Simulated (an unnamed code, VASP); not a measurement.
## TaN (TaN strained to the junction's net) in two plane-wave programs

Aim: how closely do two programs agree when they are given the same cell, functional and k mesh? The cell is generated by rule, not measured, and may not be a known phase. The structure shown is the end of the unnamed-code relaxation below.

Program: the unnamed code. Level of theory: plane waves, with VASP 6.6.1 beside it; PBE. Results are calculated unless marked as measured.

The structure was built from a prototype and need not be the compound's stable phase.

## Step 1: Starting point

Symmetry: R-3m, No. 166, trigonal system. The conventional cell has a = 3.253 Å, b = 3.253 Å, c = 7.269 Å, α = 90.00°, β = 90.00°, γ = 120.00°. Ta has 6 N at 2.23 Å nearest. Nearest to N lie 6 Ta at 2.23 Å. Farther neighbours and most contacts between anions are not listed.

Coordinates:

```
Ta N
1.0
     3.25300    0.00000    0.00000
    -1.62650    2.81718    0.00000
     0.00000    0.00000    7.26879
Ta N
3 3
Direct
  0.00000 0.00000 0.00000
  0.66667 0.33333 0.33333
  0.33333 0.66667 0.66667
  0.33333 0.66667 0.16667
  0.00000 0.00000 0.50000
  0.66667 0.33333 0.83333
```

## Step 2: unnamed code: relaxation, PBE

The unnamed code runs on its default PAW (the set named soft_2) files.

This run makes the geometry at which the two programs are then compared.

input.yaml reads:

```yaml
crystal:
  lattice:
    - [3.253, 0.0, 0.0]
    - [-1.6265, 2.8171806385, 0.0]
    - [0.0, 0.0, 7.4368966748]
  atoms:
    - { symbol: Ta, position: [0.0, 0.0, 0.0] }
    - { symbol: "N", position: [0.3333333333, 0.6666666667, 0.1666666667] }
    - { symbol: Ta, position: [0.6666666667, 0.3333333333, 0.3333333333] }
    - { symbol: "N", position: [0.0, 0.0, 0.5] }
    - { symbol: Ta, position: [0.3333333333, 0.6666666667, 0.6666666667] }
    - { symbol: "N", position: [0.6666666667, 0.3333333333, 0.8333333333] }
kpoints:
  mp_grid: { grid: [12, 12, 4] }
scf:
  occupations: { method: fermi_dirac, width: 0.1 }
  max_iter: 150
hamiltonian:
  xc: pbe
relax:
  f_tol: 0.01
  max_steps: 40
  cell: { fix: [a, b, angles] }
```

The run is started by

```console
> dft run input.yaml --threads 4 --pin off --max-ram 12288MiB --backend cpu --events-out ev --progress --plain --runs-dir out
```

Numbers of over 12 decimals in the logs are rounded to 6 here.

What it wrote:

```text
Engine: dft, x86_64-unknown-linux-gnu
Pseudopotentials: kind: paw
Pseudopotential: Ta, paw, valence charge 13, recommended cutoff 420 eV (normal), Ta.paw
Pseudopotential: N, paw, valence charge 5, recommended cutoff 420 eV (normal), N.paw
Functional definition: PBE
  parameter kappa = 0.804
  parameter beta = 0.066725
  exchange = pbe_x(kappa = kappa, mu = beta*pi^2/3)
  correlation = pbe_c(beta = beta)
Crystal: 6 atoms, lattice volume = 68.154 Å³
Basis set: ecut = 420 eV, 1345 PW (Γ), exchange–correlation on 48×48×100 points (8 copies of the dense FFT grid, shifted against one another)
Bands: 33, of which v1, the nominal top of the filled ones, is band 27 counted from 1 (26 counted from 0)
Symmetry: 36 space group operations
Space group: R-3m (ITA 166), of the structure as read, at distance tolerance 4.1e-5 Å
k-points: 69 of 576
Non-local potential: Ta, projectors of the file, l = 0: 3, l = 1: 2, l = 2: 2, l = 3: 1
Non-local potential: N, projectors of the file, l = 0: 2, l = 1: 2, l = 2: 1
PAW form: soft (Blöchl's): semilocal exchange-correlation on the pseudo side does not see the compensation charge
PAW one-centre angular grid: Ta, 590 points (default); XC on 64 Gauss nodes
PAW one-centre angular grid: N, 110 points (default); XC on 64 Gauss nodes
Initial density: superposition of atomic densities (neutral atoms: chi_scale 0, normalization atom), corrected by the library's trained network
Initial wavefunctions: pseudopotential atomic-orbital guess
Functional: x = pbe(κ = 0.804, μ = 0.219515), c = pbe(β = 0.066725)
SCF iter   1: F=—  HF=-30953.536202 eV  |F-HF|=—  |Δ(HF+E_count)|=         —  Δρ=2.64e-3  dr2=2.54e-3  ethr=1.77e-3  ⟨swp⟩=5.5  Hψ=20111  notcnv=0  defer=13
automatic band count: the SCF goes on with 39 bands, as 33 were too few: the levels above may hold too much charge
preconditioner: auto → Kerker (q_TF=auto, 2.624 Å⁻¹)  [metal: Δε(μ)=0.033 eV  Ē_g=10.397 eV  σ=0.100 eV  W_gap=0.08  n_scr=24 (ndim 8)  ℏωp=24.6 eV  f_vac=0.000  D(μ)=2.92/eV (n_scr^D=24)]
SCF iter   2: F=—  HF=-30953.536020 eV  |F-HF|=—  |Δ(HF+E_count)|=   1.82e-4  Δρ=1.57e-3  dr2=1.04e-3  ethr=4.70e-6  ⟨swp⟩=2.0  Hψ=4802  notcnv=0  defer=10
SCF iter   3: F=—  HF=-30953.536225 eV  |F-HF|=—  |Δ(HF+E_count)|=   2.05e-4  Δρ=2.64e-4  dr2=3.24e-5  ethr=1.92e-6  ⟨swp⟩=2.0  Hψ=3469  notcnv=0  defer=10
SCF iter   4: F=—  HF=-30953.536211 eV  |F-HF|=—  |Δ(HF+E_count)|=   1.36e-5  Δρ=6.52e-5  dr2=2.58e-6  ethr=6.00e-8  ⟨swp⟩=2.0  Hψ=3546  notcnv=0  defer=10
SCF iter   5: F=—  HF=-30953.536211 eV  |F-HF|=—  |Δ(HF+E_count)|=   1.37e-7  Δρ=2.35e-5  dr2=3.60e-7  ethr=4.78e-9  ⟨swp⟩=1.1  Hψ=2683  notcnv=0  defer=10
SCF iter   6: F=-30953.536211 eV  HF=-30953.536211 eV  |F-HF|=4.79e-9  |Δ(HF+E_count)|=   4.06e-8  Δρ=4.96e-6  dr2=1.54e-8  ethr=1.85e-10  ⟨swp⟩=4.0  Hψ=7843  notcnv=0
SCF 1 converged in 6 iterations: F = -30953.536211 eV  dr2 = 1.54e-8
  greatest PAW one-centre occupation: 0.999 electrons in one spin orbital (limit 2), on the Ta atom at site 4 (counted from 0), in its partial waves of l = 0
relax step   1: F+E_penalty+E_count = -30953.53621081 eV  Δ(F+E_penalty+E_count) = +0.000e0 eV  max|allowed force component| = 6.996e-26 eV/Å  Δτ_max = 0.0000 Å  P = -15.129 GPa  Ω = 68.154 Å³  fix = [a, b, alpha, beta, gamma]  reactions: a -18.248, b -18.248 GPa  (6 SCF iters, dr2 threshold 1.00e-7 eV, accepted)
[...]
relax step   5: F+E_penalty+E_count = -30953.57980751 eV  Δ(F+E_penalty+E_count) = +3.557e-3 eV  max|allowed force component| = 2.261e-26 eV/Å  Δτ_max = 0.0000 Å  P = -8.839 GPa  Ω = 66.643 Å³  fix = [a, b, alpha, beta, gamma]  reactions: a -13.166, b -13.166 GPa  stress off target by 1.85e-1 GPa on what of the cell is left free  SCF on the basis re-selected at this cell (its energy is not comparable with the rows above)  (8 SCF iters)
[...]
relax step   6: F+E_penalty+E_count = -30953.57991184 eV  Δ(F+E_penalty+E_count) = -1.043e-4 eV  max|allowed force component| = 1.873e-26 eV/Å  Δτ_max = 0.0000 Å  P = -8.708 GPa  Ω = 66.613 Å³  energy of the carried Pulay correction = +8.706e-5 eV  fix = [a, b, alpha, beta, gamma]  reactions: a -13.061, b -13.061 GPa  (6 SCF iters, dr2 threshold 8.57e-8 eV, accepted)
[...]
relax step   7: F+E_penalty+E_count = -30953.57983212 eV  Δ(F+E_penalty+E_count) = +7.973e-5 eV  max|allowed force component| = 3.370e-26 eV/Å  Δτ_max = 0.0000 Å  P = -8.709 GPa  Ω = 66.613 Å³  fix = [a, b, alpha, beta, gamma]  reactions: a -13.061, b -13.061 GPa  stress off target by 5.60e-3 GPa on what of the cell is left free  SCF on the basis re-selected at this cell (its energy is not comparable with the rows above)  (7 SCF iters)
basis re-selected at this cell: Δ(F+E_penalty+E_count) = +7.973e-5 eV, ΔP = -0.001 GPa vs the last step (what re-selecting the basis moved, of the pressure what is left beyond the Pulay correction that the steps carried, after the strain that the cell walked since its last selection, with what the two solves' SCF thresholds leave and, on support functions, any second-order correction that the steps lacked; it is no m [...]
SCF converged after 7 iterations
Free energy (F): -30953.579832 eV
Harris-Foulkes:  -30953.579832 eV  (|F-HF|=0.00e0)
Internal energy: -30953.484132 eV  (E = F + TS)
E sigma→0 (E₀):  -30953.531982 eV
Entropy (-TS):   -0.095700 eV (-15.950 meV/atom)
Fermi energy:    20.646411 eV
--- Per-component energies (eV) ---
  E_band       = -180.958146
  E_kinetic    = 1494.440706
  E_local      = -1835.658483  (includes V_loc(G=0)·N_el)
  E_nonlocal   = 178.369869
  E_hartree    = 611.447546
  E_xc         = -837.848069
  E_vxc        = -844.568073  (∫ρ·V_xc dr)
  E_paw        = -25571.599038  (= ΣΔE_a)
  E_vpaw       = -396.437902  (= ΣTr[D̂ρ^β])
  E_aug_tail   = 0.000643  (compensation charges beyond the density's cutoff)
  E_ewald      = -4992.637306
  E_smearing   = -0.095700  (= −TS)
  E_closure    = 0.000000  (closes the sum)
  Σ components = -30953.579832   (vs F -30953.579832, Δ=0.00e0)
--- Forces (eV/Å), atoms counted from 1 ---
  atom   1  Ta     0.00000000     0.00000000     0.00000000
  atom   2  N      0.00000000     0.00000000     0.00000000
  atom   3  Ta     0.00000000     0.00000000    -0.00000000
  atom   4  N      0.00000000    -0.00000000     0.00000000
  atom   5  Ta     0.00000000     0.00000000     0.00000000
  atom   6  N     -0.00000000     0.00000000    -0.00000000
  max |Σ_I F_I| component: 4.36e-26 eV/Å
--- Stress (GPa, compression-positive) ---
      -13.060930       0.000000       0.000000
        0.000000     -13.060930      -0.000000
        0.000000      -0.000000      -0.005596
  P = ⅓ Tr σ = -8.7092 GPa (-87.092 kbar)
--- Relaxed structure (5 steps of the walk, 5 accepted, 2 SCFs on fresh bases) ---
  F+E_penalty+E_count = -30953.57983212 eV   max|allowed force component| = 3.370e-26 eV/Å   (the final SCF, on the basis selected at the relaxed cell)
  cell:  # Å, volume = 66.6133 Å³
    - [3.253000, 0, 0]
    - [-1.626500, 2.817181, 0]
    - [0, 0, 7.268792]
  atoms:
    - { symbol: Ta, position: [0, 0, 0] }
    - { symbol: N, position: [0.333333, 0.666667, 0.166667] }
    - { symbol: Ta, position: [0.666667, 0.333333, 0.333333] }
    - { symbol: N, position: [0, 0, 0.500000] }
    - { symbol: Ta, position: [0.333333, 0.666667, 0.666667] }
    - { symbol: N, position: [0.666667, 0.333333, 0.833333] }
```

It took 8.6 s on 4 threads of Intel Xeon Platinum 8559C (Emerald Rapids), shared host; peak memory 0.54 GiB.

In the SCF lines HF is the Harris–Foulkes energy and dr2 the Hartree energy of the density residual, in eV; the loop may stop once dr2 is under the threshold and the program's other checks hold. Hψ counts applications of the Hamiltonian.

## Step 3: VASP: single point, PBE

The same cell, functional, mesh and smearing now go to VASP, with its own data sets.

Lines of VASP's logs that name or quote its potential files are left out.

INCAR reads:

```
SYSTEM = TaN
PREC = Accurate
ENCUT = 600
EDIFF = 1E-06
NELM = 120
ISMEAR = -1
SIGMA = 0.1
LREAL = .FALSE.
ALGO = Normal
GGA = PE
NBANDS = 30
LASPH = .TRUE.
LORBIT = 11
LWAVE = .FALSE.
LCHARG = .FALSE.
ISIF = 2
GGA_COMPAT = .FALSE.
KPAR = 2
```

POSCAR reads:

```
TaN
1.0
    3.2530000000      0.0000000000      0.0000000000
   -1.6265000000      2.8171806385      0.0000000000
    0.0000000000      0.0000000000      7.2687922289
Ta N
3 3
Direct
    0.0000000000      0.0000000000      0.0000000000
    0.6666666667      0.3333333333      0.3333333333
    0.3333333333      0.6666666667      0.6666666667
    0.3333333333      0.6666666667      0.1666666667
    0.0000000000      0.0000000000      0.5000000000
    0.6666666667      0.3333333333      0.8333333333
```

KPOINTS reads:

```
Automatic mesh
0
Gamma
12 12 4
0 0 0
```

The projector-augmented-wave data sets are Ta_pv and N (PBE family, release 64).

The run is started by

```console
> mpirun -np 2 vasp_std
```

What it wrote:

```text
[banner, memory and clock lines left out]
running    2 mpi-ranks, on    1 nodes
 distrk:  each k-point on    1 cores,    2 groups
 distr:  one band on    1 cores,    1 groups

 POSCAR found type information on POSCAR TaN
 POSCAR found :  2 types and       6 ions
 LDA part: xc-table for (Slater+PW92), standard interpolation
 POSCAR, INCAR and KPOINTS ok, starting setup
 FFT: planning ... GRIDC
 FFT: planning ... GRID_SOFT
 FFT: planning ... GRID
 WAVECAR not read
 entering main loop
       N       E                     dE             d eps       ncg     rms          rms(c)
DAV:   1     0.475843378401E+03    0.47584E+03   -0.28709E+04  4140   0.187E+03
DAV:   2    -0.419876753999E+02   -0.51783E+03   -0.50078E+03  4780   0.514E+02
DAV:   3    -0.736315857167E+02   -0.31644E+02   -0.30777E+02  5204   0.119E+02
DAV:   4    -0.744378988456E+02   -0.80631E+00   -0.78865E+00  5352   0.167E+01
DAV:   5    -0.744568839750E+02   -0.18985E-01   -0.18881E-01  5326   0.195E+00    0.379E+01
DAV:   6    -0.656273157032E+02    0.88296E+01   -0.55328E+01  5220   0.403E+01    0.167E+01
DAV:   7    -0.653921337281E+02    0.23518E+00   -0.28987E+00  5012   0.923E+00    0.890E+00
DAV:   8    -0.653373938711E+02    0.54740E-01   -0.30829E-01  5016   0.377E+00    0.806E-01
DAV:   9    -0.653255912240E+02    0.11803E-01   -0.66960E-02  5232   0.120E+00    0.238E-01
DAV:  10    -0.653256885707E+02   -0.97347E-04   -0.60436E-03  5420   0.562E-01    0.118E-01
DAV:  11    -0.653253786464E+02    0.30992E-03   -0.11192E-03  5188   0.186E-01    0.265E-02
DAV:  12    -0.653253767101E+02    0.19364E-05   -0.99636E-05  5336   0.568E-02    0.544E-03
DAV:  13    -0.653253761951E+02    0.51500E-06   -0.13701E-06  3862   0.762E-03
   1 F= -.65325376E+02 E0= -.65277353E+02  d E =-.960464E-01
```

Parts of OUTCAR (step 3):

```text
ion  position               nearest neighbor table
   1  0.000  0.000  0.000-   4 2.23   6 2.23   4 2.23   6 2.23   6 2.23   4 2.23   2 3.07   3 3.07
                             3 3.07   2 3.07   3 3.07   2 3.07
   2  0.667  0.333  0.333-   4 2.23   4 2.23   5 2.23   4 2.23   5 2.23   5 2.23   1 3.07   1 3.07
                             1 3.07   3 3.07   3 3.07   3 3.07
   3  0.333  0.667  0.667-   6 2.23   6 2.23   5 2.23   6 2.23   5 2.23   5 2.23   1 3.07   1 3.07
                             1 3.07   2 3.07   2 3.07   2 3.07
   4  0.333  0.667  0.167-   2 2.23   2 2.23   1 2.23   2 2.23   1 2.23   1 2.23
   5  0.000  0.000  0.500-   2 2.23   3 2.23   3 2.23   2 2.23   2 2.23   3 2.23
   6  0.667  0.333  0.833-   3 2.23   3 2.23   1 2.23   3 2.23   1 2.23   1 2.23

  LATTYP: Found a hexagonal cell.
 ALAT       =     3.2530000000
 C/A-ratio  =     2.2344888500

 Subroutine GETGRP returns: Found 12 space group operations
 (whereof 12 operations were pure point group operations)

The static configuration has the point symmetry D_3d.

 Found     69 irreducible k-points:

   k-points           NKPTS =     69   k-points in BZ     NKDIM =     69   number of bands    NBANDS=     30

   dimension x,y,z NGX =    28 NGY =   28 NGZ =   60
   dimension x,y,z NGXF=    56 NGYF=   56 NGZF=  120

   ENCUT  =  600.0 eV  44.10 Ry    6.64 a.u.   6.50  6.50 14.52*2*pi/ulx,y,z

   NELECT =      48.0000    total number of electrons

 k-points in reciprocal lattice and weights: Automatic mesh
   0.00000000  0.00000000  0.00000000       0.002
   0.08333333  0.00000000  0.00000000       0.010
   0.16666667  0.00000000  0.00000000       0.010
   0.25000000  0.00000000  0.00000000       0.010
   0.33333333  0.00000000  0.00000000       0.010
   0.41666667 -0.00000000  0.00000000       0.010
   0.50000000  0.00000000  0.00000000       0.005
   0.08333333  0.08333333  0.00000000       0.010
   0.16666667  0.08333333  0.00000000       0.021
[...]
0.33333333  0.25000000  0.50000000       0.021
   0.33333333  0.33333333  0.50000000       0.003

 average (electrostatic) potential at core
       1 -35.4364       2 -35.4364       3 -35.4364       4 -61.6200       5 -61.6200
       6 -61.6200

 E-fermi :   8.9933

 k-point     1 :       0.0000    0.0000    0.0000
  band No.  band energies     occupation
    ...
     22       6.5423      2.00000
     23       6.5423      2.00000
     24       7.7883      1.99999
     25       8.9151      1.37221
     26       8.9151      1.37221
     27       9.2270      0.17621
     28       9.2270      0.17621
     29       9.7048      0.00162
     30       9.7048      0.00162

 k-point     2 :       0.0833    0.0000    0.0000
  band No.  band energies     occupation
    ...
     22       6.8724      2.00000
     23       6.9800      2.00000
     24       8.0699      1.99980
     25       8.0738      1.99980
     26       8.6363      1.94522
     27       9.2522      0.13969
     28       9.5059      0.01181
     29       9.8974      0.00024
     30      10.1658      0.00002

 k-point     3 :       0.1667    0.0000    0.0000
  band No.  band energies     occupation
    ...
     23       7.1771      2.00000
     24       7.7493      1.99999
     25       8.6936      1.90483
     26       8.7845      1.77946
     27       9.0707      0.63115
     28      10.2615      0.00001
     29      10.9633      0.00000
     30      11.0692      0.00000

  Total       -5.1884074     -5.1884074      0.2031647      0.0000000     -0.0000000      0.0000000
  in kB     -124.7911073   -124.7911073      4.8864989      0.0000000     -0.0000000      0.0000000
  external PRESSURE =     -81.5652386 kB  Pullay stress =       0.0000000 kB

  energy-cutoff  :      600.00
  volume of cell :       66.61
      direct lattice vectors                 reciprocal lattice vectors
     3.253000000  0.000000000  0.000000000     0.307408546  0.177482407  0.000000000
    -1.626500000  2.817180639  0.000000000     0.000000000  0.354964814  0.000000000
     0.000000000  0.000000000  7.268792229     0.000000000  0.000000000  0.137574437

 POSITION                                       TOTAL-FORCE (eV/Angst)
 -----------------------------------------------------------------------------------
      0.00000      0.00000      0.00000         0.000000     -0.000000     -0.000000
      1.62650      0.93906      2.42293         0.000000     -0.000000      0.000000
     -0.00000      1.87812      4.84586         0.000000     -0.000000     -0.000000
     -0.00000      1.87812      1.21147         0.000000     -0.000000     -0.000000
      0.00000      0.00000      3.63440        -0.000000     -0.000000     -0.000000
      1.62650      0.93906      6.05733        -0.000000      0.000000      0.000000
 -----------------------------------------------------------------------------------
    total drift:                               -0.000000      0.000000      0.000000

  FREE ENERGIE OF THE ION-ELECTRON SYSTEM (eV)
  ---------------------------------------------------
  free  energy   TOTEN  =       -65.3253761951 eV

  energy  without entropy=      -65.2293298035  energy(sigma->0) =      -65.27735300

 total charge
# of ion       s       p       d       tot
------------------------------------------
    1        0.268   6.197   2.388   8.852
    2        0.268   6.197   2.388   8.852
    3        0.268   6.197   2.388   8.852
    4        1.225   2.497   0.000   3.722
    5        1.225   2.497   0.000   3.722
    6        1.225   2.497   0.000   3.722
--------------------------------------------------
tot          4.479  26.080   7.163  37.723

[... 3 further parts left out ...]
```

The run ends at a pressure of -8.16 GPa.

## Step 4: Comparison

Known differences besides the potentials themselves: the data sets hold 54 valence electrons in the unnamed code (on its default PAW (the set named soft_2) files) and 48 in VASP; the cutoff is 420 eV in the unnamed code and 600 eV in VASP; the unnamed code's pressure holds a Pulay correction, VASP's none. Total energies have different zeros and are not compared.

Both answers:

| quantity | unnamed code | VASP | difference |
| --- | --- | --- | --- |
| pressure (GPa) | -8.71 | -8.16 | -0.55 |

## Step 5: Results

| Quantity | Value |
| --- | --- |
| difference in pressure (single point, PBE) | -0.55 GPa |

The difference in pressure is -0.55 GPa (single point, PBE), within the 1 GPa picked in this series as the mark of a large difference. The data sets hold unlike numbers of valence electrons (54 in the unnamed code and 48 in VASP), so part of the differences may come from the potentials. Such differences can come from data sets, numerical settings and the points named under the comparisons, not from the functional's error against experiment.

[Lines on the potential files, build, host, timing and source positions are cut from VASP's logs without a mark.]

[Logs are printed without paths, hosts, clocks, repeated set-up lines and the standing remarks that a program may print on its own settings, such as how far it seeks lower states.]

[Hosts, paths, dates, database ids (printed as entryN), source tags and the programs' standing remarks are cut or masked in the printed files.]

[VASP runs that did not converge can be left out without a line of their own.]
